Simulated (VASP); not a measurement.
# SrO: what each functional gives, and what it costs, part 2 of 8

Wanted: bands and gap of SrO from one functional after another. LASPH is on for some levels and off for others; the table marks which. The start is a cell from a database of measured crystal structures.

VASP 6.6.1, plane waves and PAW; the level of theory is named at each step.

So far, least gap on mesh and path (eV): step 2 (bands, level LDA, k 5×5×5) 3.09.

The database entry behind the starting cell differs from later determinations by our own check (about 0.5 % short), so it need not match the best structure at ambient conditions.

## (3) Bands with PBE, k 5×5×5

This step: PBE; plane waves and PAW (Sr_sv, O) (VASP 6.6.1).

PBE, the usual starting point, adds the gradient of the density.

Input file INCAR:

```
SYSTEM = SrO
PREC = Accurate
ENCUT = 520
EDIFF = 1E-06
NELM = 100
ISMEAR = 0
SIGMA = 0.02
LREAL = .FALSE.
ALGO = Normal
GGA = PE
NBANDS = 20
LORBIT = 11
LWAVE = .FALSE.
LCHARG = .FALSE.
KPAR = 4
```

Input file POSCAR:

```
SrO
1.0
    0.0000000000      2.5663000000      2.5663000000
    2.5663000000      0.0000000000      2.5663000000
    2.5663000000      2.5663000000      0.0000000000
Sr O
1 1
Direct
    0.5000000000      0.5000000000      0.5000000000
    0.0000000000      0.0000000000      0.0000000000
```

Input file KPOINTS:

```
Automatic mesh
0
Gamma
5 5 5
0 0 0
```

Input file KPOINTS_OPT:

```
Line mode
16
Line-mode
Reciprocal
  0.00000000   0.00000000   0.00000000 GAMMA
  0.50000000   0.00000000   0.50000000 X

  0.50000000   0.00000000   0.50000000 X
  0.50000000   0.25000000   0.75000000 W

  0.50000000   0.25000000   0.75000000 W
  0.37500000   0.37500000   0.75000000 K

  0.37500000   0.37500000   0.75000000 K
  0.00000000   0.00000000   0.00000000 GAMMA

  0.00000000   0.00000000   0.00000000 GAMMA
  0.50000000   0.50000000   0.50000000 L

  0.50000000   0.50000000   0.50000000 L
  0.62500000   0.25000000   0.62500000 U

  0.62500000   0.25000000   0.62500000 U
  0.50000000   0.25000000   0.75000000 W

  0.50000000   0.25000000   0.75000000 W
  0.50000000   0.50000000   0.50000000 L

  0.50000000   0.50000000   0.50000000 L
  0.37500000   0.37500000   0.75000000 K

  0.62500000   0.25000000   0.62500000 U
  0.50000000   0.00000000   0.50000000 X
```

Potentials, in the order of the species: Sr_sv and O (PBE family, release 64).

Run with:

```bash
> mpirun -np 4 vasp_std
```

Numbers of over 12 decimals in the logs are rounded to 6 here.

The program printed:

```text
[banner, memory and clock lines left out]
running    4 mpi-ranks, on    1 nodes
 distrk:  each k-point on    1 cores,    4 groups
 distr:  one band on    1 cores,    1 groups

 POSCAR found type information on POSCAR SrO
 POSCAR found :  2 types and       2 ions
 LDA part: xc-table for (Slater+PW92), standard interpolation
 POSCAR, INCAR and KPOINTS ok, starting setup
 FFT: planning ... GRIDC
 FFT: planning ... GRID_SOFT
 FFT: planning ... GRID
 WAVECAR not read
 entering main loop
       N       E                     dE             d eps       ncg     rms          rms(c)
DAV:   1     0.636413062428E+02    0.63641E+02   -0.73232E+03   400   0.757E+02
DAV:   2    -0.107576105150E+02   -0.74399E+02   -0.69637E+02   504   0.185E+02
DAV:   3    -0.141519348947E+02   -0.33943E+01   -0.33559E+01   544   0.318E+01
DAV:   4    -0.142407582163E+02   -0.88823E-01   -0.88802E-01   528   0.375E+00
DAV:   5    -0.142412942810E+02   -0.53606E-03   -0.53606E-03   468   0.269E-01    0.166E+01
DAV:   6    -0.121810296046E+02    0.20603E+01   -0.38274E+00   428   0.146E+01    0.196E+01
DAV:   7    -0.120453267531E+02    0.13570E+00   -0.18314E-01   472   0.354E+00    0.114E+01
DAV:   8    -0.120344903519E+02    0.10836E-01   -0.13177E-01   520   0.271E+00    0.492E-01
DAV:   9    -0.120358605802E+02   -0.13702E-02   -0.52039E-03   448   0.356E-01    0.262E-01
DAV:  10    -0.120363856085E+02   -0.52503E-03   -0.64075E-04   456   0.186E-01    0.437E-02
DAV:  11    -0.120364551587E+02   -0.69550E-04   -0.65479E-05   456   0.527E-02    0.266E-02
DAV:  12    -0.120364744627E+02   -0.19304E-04   -0.19999E-05   436   0.268E-02    0.654E-03
DAV:  13    -0.120364742920E+02    0.17071E-06   -0.46693E-07   400   0.488E-03
   1 F= -.12036474E+02 E0= -.12036474E+02  d E =-.224464E-61
 Start KPOINTS_OPT (optional k-point list driver)
k-point batch [1-10\160]
       N       E                     dE             ncg
DAV:   1    -0.802676043310E+03   -0.24366E+04      400
DAV:   2    -0.151442973418E+04   -0.71175E+03      492
DAV:   3    -0.154202236630E+04   -0.27593E+02      524
DAV:   4    -0.154330433581E+04   -0.12820E+01      580
DAV:   5    -0.154330588865E+04   -0.15528E-02      488
DAV:   6    -0.154330589684E+04   -0.81867E-05      528
DAV:   7    -0.154330589692E+04   -0.83810E-07      416
[...]
k-point batch [151-160\160]
       N       E                     dE             ncg
DAV:   1    -0.817417156867E+03   -0.73012E+04      408
DAV:   2    -0.153521783837E+04   -0.71780E+03      540
DAV:   3    -0.156450672852E+04   -0.29289E+02      580
DAV:   4    -0.156505854993E+04   -0.55182E+00      460
DAV:   5    -0.156506053762E+04   -0.19877E-02      496
DAV:   6    -0.156506056325E+04   -0.25637E-04      456
DAV:   7    -0.156506056368E+04   -0.42378E-06      452
```

Elapsed: 30 s, on 4 MPI ranks of AMD EPYC 7R43, shared host; peak memory 0.54 GiB.

OUTCAR, selected parts (step 3):

```text
The static configuration has the point symmetry O_h .

 Found     10 irreducible k-points:

   NELECT =      16.0000    total number of electrons

 E-fermi :   1.9220

 k-point     1 :       0.0000    0.0000    0.0000
  band No.  band energies     occupation
    ...
      4     -12.3128      2.00000
      5     -12.3128      2.00000
      6       1.6907      2.00000
      7       1.6907      2.00000
      8       1.6907      2.00000
      9       5.7122      0.00000
     10       7.9119      0.00000
     11       7.9119      0.00000
     12       7.9119      0.00000
     13      10.0920      0.00000
    ...

 k-point     2 :       0.2000    0.0000    0.0000
  band No.  band energies     occupation
    ...
      4     -12.3418      2.00000
      5     -11.7105      2.00000
      6       0.7401      2.00000
      7       1.2418      2.00000
      8       1.2418      2.00000
      9       7.2678      0.00000
     10       7.7051      0.00000
     11       8.6711      0.00000
     12       8.6711      0.00000
     13      11.0699      0.00000
    ...

  Total        0.8295405      0.8295405      0.8295405     -0.0000000      0.0000000     -0.0000000
  in kB       39.3184088     39.3184088     39.3184088     -0.0000000      0.0000000     -0.0000000
  external PRESSURE =      39.3184088 kB  Pullay stress =       0.0000000 kB

 POSITION                                       TOTAL-FORCE (eV/Angst)
 -----------------------------------------------------------------------------------
      2.56630      2.56630      2.56630         0.000000      0.000000     -0.000000
      0.00000      0.00000      0.00000        -0.000000     -0.000000      0.000000
 -----------------------------------------------------------------------------------
    total drift:                                0.000000      0.000000      0.000000

  FREE ENERGIE OF THE ION-ELECTRON SYSTEM (eV)
  ---------------------------------------------------
  free  energy   TOTEN  =       -12.0364742920 eV

  energy  without entropy=      -12.0364742920  energy(sigma->0) =      -12.03647429

 total charge
# of ion       s       p       d       tot
------------------------------------------
    1        2.017   5.816   0.261   8.094
    2        1.552   3.426   0.000   4.978
--------------------------------------------------
tot          3.569   9.242   0.261  13.072

[... 8 parts as in an earlier step ...]

[... 5 further parts left out ...]
```

At this level the cell is under a pressure of 3.9 GPa, so at these settings it is away from equilibrium.

This step gave:

| Quantity | Value |
| --- | --- |
| free energy (TOTEN) | -12.04 eV |
| Fermi energy | 1.922 eV |
| pressure | 3.932 GPa |
| least gap on mesh and path | 3.260 eV |
| least direct gap on mesh and path | 3.345 eV |

Electronic bands along the path, in eV, zero at the valence-band top; v1 is the highest filled band, c1 the lowest empty one:

```
          point     v3     v2     v1    c1    c2     c3     c4
              Γ   0.00   0.00   0.00  4.02  6.22   6.22   6.22
0.47 of the way  -1.34  -0.14  -0.14  4.53  5.85   8.26   8.26
              X  -0.42  -0.08  -0.08  3.26  7.84  10.21  10.43
0.47 of the way  -0.58  -0.45  -0.24  3.99  8.27   8.57  10.67
              W  -1.13  -0.43  -0.43  6.04  6.04   8.66  11.15
0.53 of the way  -1.05  -0.49  -0.46  5.08  7.28   8.72  10.70
              K  -0.96  -0.58  -0.47  4.79  7.94   8.78  10.19
0.53 of the way  -1.45  -0.86  -0.28  5.78  6.34   7.28   8.24
              Γ   0.00   0.00   0.00  4.02  6.22   6.22   6.22
0.47 of the way  -1.17  -0.57  -0.57  5.94  6.10   7.23   7.23
              L  -2.18  -1.15  -1.15  6.58  8.50   8.88   8.88
0.47 of the way  -1.74  -0.98  -0.88  6.34  7.25   9.18   9.50
              U  -0.96  -0.58  -0.47  4.79  7.94   8.78  10.19
0.47 of the way  -1.05  -0.49  -0.46  5.08  7.28   8.72  10.70
              W  -1.13  -0.43  -0.43  6.04  6.04   8.66  11.15
0.47 of the way  -1.53  -0.83  -0.75  6.36  6.66   9.29   9.63
              L  -2.18  -1.15  -1.15  6.58  8.50   8.88   8.88
0.47 of the way  -1.74  -0.98  -0.88  6.34  7.25   9.18   9.50
              K  -0.96  -0.58  -0.47  4.79  7.94   8.78  10.19
      jump to U  -0.96  -0.58  -0.47  4.79  7.94   8.78  10.19
0.47 of the way  -0.44  -0.40  -0.25  3.75  8.19   9.13  10.50
              X  -0.42  -0.08  -0.08  3.26  7.84  10.21  10.43
```

Of the projections kept (Sr, O), the largest for each band there; the rest of the weight can lie on other orbitals:

```
point      v3      v2      v1       c1       c2       c3       c4
    Γ  O 0.98  O 0.98  O 0.98  Sr 0.62  Sr 1.00  Sr 1.00  Sr 1.00
    X  O 0.84  O 0.93  O 0.93  Sr 1.00  Sr 0.82  Sr 1.00   O 0.54
    W  O 0.89  O 0.85  O 0.85  Sr 0.78  Sr 0.78  Sr 0.87  Sr 1.00
    K  O 0.86  O 0.89  O 0.84  Sr 0.82  Sr 0.72  Sr 0.82  Sr 1.00
    Γ  O 0.98  O 0.98  O 0.98  Sr 0.62  Sr 1.00  Sr 1.00  Sr 1.00
    L  O 0.82  O 0.86  O 0.86  Sr 0.52  Sr 0.88  Sr 0.86  Sr 0.86
```

The electronic bands as a text plot (rows in eV, shown from -2.2 to 8.4 only):

```
    8.2 |          +        +     +    ++ +                    +
    7.7 |   +   +++ +   +    ++            +  ++       + +   +  +
    7.3 |      +       + ++    +      ++    ++  +     +   +++
    6.9 | ++         +     ++++++    +           +   +
    6.4 |+    +       +    +    +++++ +++++++       +++++++
    6.0 |+   +            + ++++++ ++++      +    ++       +
    5.5 | +++        ++  +     +     +           +          +
    5.1 |              +                      + +            +
    4.7 | +++       +   +       +   +          +
    4.2 |+   ++                  +++                          +
    3.8 |      +   +                                           +
    3.3 |       +++                                             +
    2.9 |
    2.4 |
    2.0 |
    1.6 |
    1.1 |
    0.7 |
    0.2 |
   -0.2 |*************       ********                          **
   -0.6 | **    ************* ***   ***      *********     ******
   -1.1 |   * **    ****** *****     * ****** ****** ******* *
   -1.5 |    *            ****        *      *      **     **
   -2.0 |                              ******         *****
         Γ       X    W  K        Γ      L     U  W     L   K|U X
```

The gap is 3.26 eV, indirect, from Γ to X. Against LDA that is +0.17 eV; this run took 0.75 times the core time.

## (4) Bands with r2SCAN, k 5×5×5

This step: r2SCAN; plane waves and PAW (Sr_sv, O) (VASP 6.6.1).

r2SCAN adds the kinetic-energy density, costs more than a GGA and is run with LASPH.

INCAR: that of step 3 with these lines changed.

```diff
@@ -9,3 +9,4 @@
 ALGO = Normal
-GGA = PE
+METAGGA = R2SCAN
+LASPH = .TRUE.
 NBANDS = 20
```

POSCAR is that of step 3.

KPOINTS is that of step 3.

KPOINTS_OPT is that of step 3.

Run with:

```bash
> mpirun -np 4 vasp_std
```

The program printed:

```text
[banner, memory and clock lines left out]
running    4 mpi-ranks, on    1 nodes
[...]
[... a notice as in an earlier step ...]

 LDA part: xc-table for (None), standard interpolation
 POSCAR, INCAR and KPOINTS ok, starting setup
[...]
entering main loop
       N       E                     dE             d eps       ncg     rms          rms(c)
DAV:   1     0.454653953902E+02    0.45465E+02   -0.74956E+03   400   0.777E+02
DAV:   2    -0.307123530109E+02   -0.76178E+02   -0.71194E+02   504   0.191E+02
DAV:   3    -0.346800824648E+02   -0.39677E+01   -0.39179E+01   588   0.336E+01
DAV:   4    -0.347229427571E+02   -0.42860E-01   -0.42834E-01   500   0.337E+00
[...]
DAV:  11    -0.270505282872E+02   -0.18896E-03   -0.45306E-04   428   0.162E-01    0.989E-02
DAV:  12    -0.270505242233E+02    0.40639E-05   -0.19293E-05   476   0.323E-02    0.216E-02
DAV:  13    -0.270505235169E+02    0.70636E-06   -0.17625E-06   568   0.121E-02
   1 F= -.27050524E+02 E0= -.27050524E+02  d E =-.450901E-14
 Start KPOINTS_OPT (optional k-point list driver)
k-point batch [1-10\160]
       N       E                     dE             ncg
DAV:   1    -0.892490970383E+03   -0.25264E+04      400
DAV:   2    -0.163338876790E+04   -0.74090E+03      492
DAV:   3    -0.166146488745E+04   -0.28076E+02      528
DAV:   4    -0.166278864931E+04   -0.13238E+01      576
DAV:   5    -0.166279031572E+04   -0.16664E-02      504
DAV:   6    -0.166279032465E+04   -0.89309E-05      536
DAV:   7    -0.166279032475E+04   -0.93604E-07      404
[...]
k-point batch [151-160\160]
       N       E                     dE             ncg
DAV:   1    -0.905239191888E+03   -0.73891E+04      408
DAV:   2    -0.165388678977E+04   -0.74865E+03      540
DAV:   3    -0.168389326234E+04   -0.30006E+02      588
DAV:   4    -0.168446021870E+04   -0.56696E+00      468
DAV:   5    -0.168446214907E+04   -0.19304E-02      492
DAV:   6    -0.168446217327E+04   -0.24199E-04      464
DAV:   7    -0.168446217366E+04   -0.38823E-06      444
```

Run time: 2.6 min. Hardware: 4 MPI ranks; peak memory 0.52 GiB.

Parts of OUTCAR (step 4):

```text
  Total        0.4464381      0.4464381      0.4464381     -0.0000000      0.0000000     -0.0000000
  in kB       21.1601916     21.1601916     21.1601916     -0.0000000      0.0000000     -0.0000000
  external PRESSURE =      21.1601916 kB  Pullay stress =       0.0000000 kB

 POSITION                                       TOTAL-FORCE (eV/Angst)
 -----------------------------------------------------------------------------------
      2.56630      2.56630      2.56630         0.000000     -0.000000     -0.000000
      0.00000      0.00000      0.00000        -0.000000      0.000000      0.000000
 -----------------------------------------------------------------------------------
    total drift:                                0.000000      0.000000      0.000000

  FREE ENERGIE OF THE ION-ELECTRON SYSTEM (eV)
  ---------------------------------------------------
  free  energy   TOTEN  =       -27.0505235169 eV

  energy  without entropy=      -27.0505235169  energy(sigma->0) =      -27.05052352

[... 2 parts as in an earlier step ...]

[... 1 further part left out ...]
[key lines of the parts left out:]
E-fermi :   1.4679
```

The PAW data sets were made with PBE, which is usual practice but a small mismatch for other functionals. At this level the cell is under a pressure of 2.1 GPa, so at these settings it is away from equilibrium.

Electronic bands along the path, in eV, zero at the valence-band top; v1 is the highest filled band, c1 the lowest empty one:

```
          point     v3     v2     v1    c1    c2     c3     c4
              Γ   0.00   0.00   0.00  4.70  6.79   6.79   6.79
0.47 of the way  -1.32  -0.14  -0.14  5.04  6.54   8.88   8.88
              X  -0.42  -0.08  -0.08  3.74  8.56  10.96  11.17
0.47 of the way  -0.57  -0.44  -0.23  4.47  8.99   9.19  11.43
              W  -1.12  -0.42  -0.42  6.57  6.57   9.37  11.77
0.53 of the way  -1.03  -0.48  -0.45  5.59  7.86   9.42  11.33
              K  -0.93  -0.57  -0.46  5.29  8.54   9.49  10.81
0.53 of the way  -1.42  -0.85  -0.27  6.31  7.01   7.87   8.88
              Γ   0.00   0.00   0.00  4.70  6.79   6.79   6.79
0.47 of the way  -1.13  -0.56  -0.56  6.52  6.73   7.82   7.82
              L  -2.13  -1.14  -1.14  7.14  9.13   9.52   9.52
0.47 of the way  -1.70  -0.97  -0.87  6.88  7.82   9.82  10.21
              U  -0.93  -0.57  -0.46  5.29  8.54   9.49  10.81
0.47 of the way  -1.03  -0.48  -0.45  5.59  7.86   9.42  11.33
              W  -1.12  -0.42  -0.42  6.57  6.57   9.37  11.77
0.47 of the way  -1.49  -0.82  -0.74  6.90  7.22  10.00  10.28
              L  -2.13  -1.14  -1.14  7.14  9.13   9.52   9.52
0.47 of the way  -1.70  -0.97  -0.87  6.88  7.82   9.82  10.21
              K  -0.93  -0.57  -0.46  5.29  8.54   9.49  10.81
      jump to U  -0.93  -0.57  -0.46  5.29  8.54   9.49  10.81
0.47 of the way  -0.43  -0.39  -0.25  4.23  8.91   9.77  11.26
              X  -0.42  -0.08  -0.08  3.74  8.56  10.96  11.17
```

Of the projections kept (Sr, O), the largest for each band there; the rest of the weight can lie on other orbitals:

```
point      v3      v2      v1       c1       c2       c3       c4
    Γ  O 0.98  O 0.98  O 0.98  Sr 0.62  Sr 1.00  Sr 1.00  Sr 1.00
    X  O 0.85  O 0.93  O 0.93  Sr 1.00  Sr 0.83  Sr 1.00   O 0.55
    W  O 0.90  O 0.86  O 0.86  Sr 0.79  Sr 0.79  Sr 0.88  Sr 1.00
    K  O 0.87  O 0.90  O 0.85  Sr 0.83  Sr 0.73  Sr 0.83  Sr 1.00
    Γ  O 0.98  O 0.98  O 0.98  Sr 0.62  Sr 1.00  Sr 1.00  Sr 1.00
    L  O 0.83  O 0.87  O 0.87  Sr 0.54  Sr 0.87  Sr 0.87  Sr 0.87
```

The electronic bands as a text plot (rows in eV, shown from -2.1 to 9.1 only):

```
    8.9 |         ++        +     +    ++++                   ++
    8.4 |   +   ++  +   +     +            +  ++       + +   +  +
    8.0 |      +         +   + +      ++    ++  +     +   +++
    7.5 |  +           +  +++++++    +               +
    7.0 |++  ++      ++    +    +++++ + +++++    +  +++++++
    6.5 |+                + ++++++ +++++     +    +++      +
    6.1 | +++        ++  +    ++     +           +          +
    5.6 |  +           +            +         + +            +
    5.1 | + +       +   +       +  +           +
    4.7 |+   ++                  ++                           +
    4.2 |      +   +                                           +
    3.7 |       +++                                             +
    3.3 |
    2.8 |
    2.3 |
    1.9 |
    1.4 |
    0.9 |
    0.5 |
    0.0 |***********          *******                          **
   -0.5 | *     *****************   ***      ********       *****
   -1.0 |  *   *    ********** *     * ************* *********
   -1.4 |   ***           ** **       *      *      **     **
   -1.9 |                   *          ******         *****
         Γ       X    W  K        Γ      L     U  W     L   K|U X
```

The gap is 3.74 eV, indirect, from Γ to X. Against LDA that is +0.65 eV; this run took 4.0 times the core time.

(Continued in part 3 of 8.)

[Lines on the potential files, build, host, timing and source positions are cut from VASP's logs without a mark.]

[Logs are printed without paths, hosts, clocks, repeated set-up lines and the standing remarks that a program may print on its own settings, such as how far it seeks lower states.]

[Hosts, paths, dates, database ids (printed as entryN), source tags and the programs' standing remarks are cut or masked in the printed files.]

[A measured line is paired with the nearest computed mode of its activity, which favours agreement.]

[In band tables of VASP the shares of atoms and orbitals are scaled to a sum of 1 inside the atoms' spheres.]
